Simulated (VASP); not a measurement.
```
CELL_PARAMETERS angstrom
      3.64140     0.00000     0.00000
      0.00000     3.64140     0.00000
      0.00000     0.00000     3.64140
ATOMIC_POSITIONS crystal
  Al 0.00000 0.00000 0.00000
  Ni 0.00000 0.50000 0.50000
  Ni 0.50000 0.00000 0.50000
  Ni 0.50000 0.50000 0.00000
```
Starting moments (μB, in the order of the record's atoms Al Ni Ni Ni): 0.0 0.5 0.5 0.5.

The base run (VASP): PBE GGA, plane waves, VASP's PBE PAW potentials (set 64). Settings: 400 eV cut-off, 8×8×8 Γ-centred mesh, first-order Methfessel-Paxton smearing of 0.10 eV, potentials Al Ni.

One setting is varied; ΔE counts from the base run. The base run took about 70 core-seconds. Costs are core time on shared hosts, one run each; read them as rough ratios.

Pressures at a finite cut-off, here 400 eV, hold a Pulay part, which wasn't tested here. They also scatter between runs that reach the same energy: the rows at 6.4 meV/atom span -10.06 to -10.32 GPa. Differences of that size say nothing about magnetism.

```tsv
setting	cost over the base run	electronic steps	bands	ΔE (meV/atom)	pressure (GPa)
ISPIN = 1, the spin start removed	within a factor of 2	14	20	6.4	-10.27
MAGMOM = 0 0 0 0	within a factor of 2	14	20	6.4	-10.06
NUPDOWN = 0	within a factor of 2	15	21	6.4	-10.28
NUPDOWN = 2	within a factor of 2	15	21	84.3	-7.73
MAGMOM = 0.0 2.5 2.5 2.5	within a factor of 2	14	24	0.0	-9.94
NUPDOWN = 1	within a factor of 2	15	21	4.0	-9.91
base run	reference	15	21	0.0	-10.03
MAGMOM = 0.0 0.1 0.1 0.1	within a factor of 2	18	20	6.4	-10.32
MAGMOM = 0.0 0.5 -0.5 0.5	within a factor of 2	16	20	0.0	-9.98
```

Left out are runs that failed, have no time on record or changed the cell.

The compound is Ni3Al in the L1_2 structure. The cell was not relaxed at this level and is stretched, as the pressure of about -10 GPa shows, so the energies between magnetic states are not those of the equilibrium cell.
